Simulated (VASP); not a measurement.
All values below come from LDA (Ceperley-Alder, Perdew-Zunger), VASP's LDA PAW potentials (set 64) (plane waves; VASP 6.6.1).

Input for VASP

### INCAR
```
ALGO  =  Normal
EDIFF  =  1E-7
ENCUT  =  520
ISIF  =  2
ISMEAR  =  1
LASPH  =  .TRUE.
LCHARG  =  .FALSE.
LMAXMIX  =  4
LREAL  =  .FALSE.
LWAVE  =  .FALSE.
NELM  =  100
PREC  =  Accurate
SIGMA  =  0.1
SYSTEM  =  NbC
```

### POSCAR
```
NbC
3.1919150
  0.0000000000   0.7071066855   0.7071066855
  0.7071066855   0.0000000000   0.7071066855
  0.7071066855   0.7071066855   0.0000000000
Nb C
1 1
direct
  0.0000000000   0.0000000000   0.0000000000
  0.5000000000   0.5000000000   0.5000000000
```

### KPOINTS
```
Automatic mesh
0
Gamma
14 14 14
0 0 0
```

POTCAR, in this order: Nb_sv C (LDA.64 set). Program: vasp_std.

The resulting files:

**OUTCAR**
```
 ion  position               nearest neighbor table
   1  0.000  0.000  0.000-   2 2.26   2 2.26   2 2.26   2 2.26   2 2.26   2 2.26
   2  0.500  0.500  0.500-   1 2.26   1 2.26   1 2.26   1 2.26   1 2.26   1 2.26
  LATTYP: Found a face centered cubic cell.
 ALAT       =     4.5140488724
 Subroutine PRICEL returns:
 Original cell was already a primitive cell.
 Subroutine GETGRP returns: Found 48 space group operations
The static configuration has the point symmetry O_h .
The dynamic configuration has the point symmetry O_h .
 Subroutine INISYM returns: Found 48 space group operations
 Subroutine IBZKPT returns following result:
 Found    104 irreducible k-points:

 Following reciprocal coordinates:
            Coordinates               Weight
  0.000000  0.000000  0.000000      1.000000
  0.071429  0.000000  0.000000      8.000000
  0.142857  0.000000  0.000000      8.000000
  0.214286  0.000000  0.000000      8.000000
  0.285714  0.000000  0.000000      8.000000
  0.357143  0.000000  0.000000      8.000000
  0.428571  0.000000  0.000000      8.000000
  0.500000  0.000000  0.000000      4.000000
  0.071429  0.071429  0.000000      6.000000
  0.142857  0.071429  0.000000     24.000000
  0.214286  0.071429  0.000000     24.000000
  0.285714  0.071429  0.000000     24.000000
  0.357143  0.071429  0.000000     24.000000
  0.428571  0.071429  0.000000     24.000000
  0.500000  0.071429  0.000000     24.000000
 -0.428571  0.071429  0.000000     24.000000
 -0.357143  0.071429  0.000000     24.000000
 -0.285714  0.071429  0.000000     24.000000
 -0.214286  0.071429  0.000000     24.000000
 -0.142857  0.071429  0.000000     24.000000
 -0.071429  0.071429  0.000000     12.000000
  0.142857  0.142857  0.000000      6.000000
  0.214286  0.142857  0.000000     24.000000
  0.285714  0.142857  0.000000     24.000000
...
```

OSZICAR:
```
       N       E                     dE             d eps       ncg     rms          rms(c)
DAV:   1     0.156939893238E+03    0.15694E+03   -0.91412E+03  2512   0.142E+03
DAV:   2    -0.157028985338E+02   -0.17264E+03   -0.16504E+03  2964   0.530E+02
DAV:   3    -0.257437716897E+02   -0.10041E+02   -0.95956E+01  3720   0.102E+02
DAV:   4    -0.263361421588E+02   -0.59237E+00   -0.58673E+00  3692   0.239E+01
DAV:   5    -0.263652853389E+02   -0.29143E-01   -0.29055E-01  3988   0.488E+00    0.127E+01
DAV:   6    -0.227872208114E+02    0.35781E+01   -0.20262E+01  4084   0.400E+01    0.399E+00
DAV:   7    -0.225912782115E+02    0.19594E+00   -0.98031E-01  3856   0.107E+01    0.229E+00
DAV:   8    -0.225747449203E+02    0.16533E-01   -0.13943E-01  3244   0.370E+00    0.655E-01
DAV:   9    -0.225717937181E+02    0.29512E-02   -0.23136E-02  3332   0.124E+00    0.295E-01
DAV:  10    -0.225719282959E+02   -0.13458E-03   -0.15986E-03  4224   0.448E-01    0.135E-01
DAV:  11    -0.225718073779E+02    0.12092E-03   -0.54086E-04  3060   0.169E-01    0.305E-02
DAV:  12    -0.225718098043E+02   -0.24264E-05   -0.38793E-05  4016   0.105E-01    0.110E-02
DAV:  13    -0.225718095305E+02    0.27378E-06   -0.29461E-06  4044   0.173E-02    0.638E-03
DAV:  14    -0.225718095038E+02    0.26660E-07   -0.56924E-07  3860   0.103E-02
   1 F= -.22571810E+02 E0= -.22571540E+02  d E =-.808014E-03
```

**OUTCAR**
```
------------------------ aborting loop because EDIFF is reached ----------------------------------------
  FORCE on cell =-STRESS in cart. coord.  units (eV):
  Direction    XX          YY          ZZ          XY          YZ          ZX
  --------------------------------------------------------------------------------------
  Total       -2.4643719     -2.4643719     -2.4643719      0.0000000      0.0000000      0.0000000
  in kB     -171.7030673   -171.7030673   -171.7030673      0.0000000      0.0000000      0.0000000
  external PRESSURE =    -171.7030673 kB  Pullay stress =       0.0000000 kB
  volume of cell :       23.00
      direct lattice vectors                 reciprocal lattice vectors
     0.000000000  2.257024436  2.257024436    -0.221530610  0.221530610  0.221530610
     2.257024436  0.000000000  2.257024436     0.221530610 -0.221530610  0.221530610
     2.257024436  2.257024436  0.000000000     0.221530610  0.221530610 -0.221530610
  FREE ENERGIE OF THE ION-ELECTRON SYSTEM (eV)
  ---------------------------------------------------
  free  energy   TOTEN  =       -22.5718095038 eV

  energy  without entropy=      -22.5710014896  energy(sigma->0) =      -22.57154017
```
(Selected blocks of OUTCAR.)

The compound is NbC in the rock salt structure. This cell is one point of a volume scan, at 1.06 of the reference volume. The electron count is odd and the run is not spin-polarised, which forces a metal.
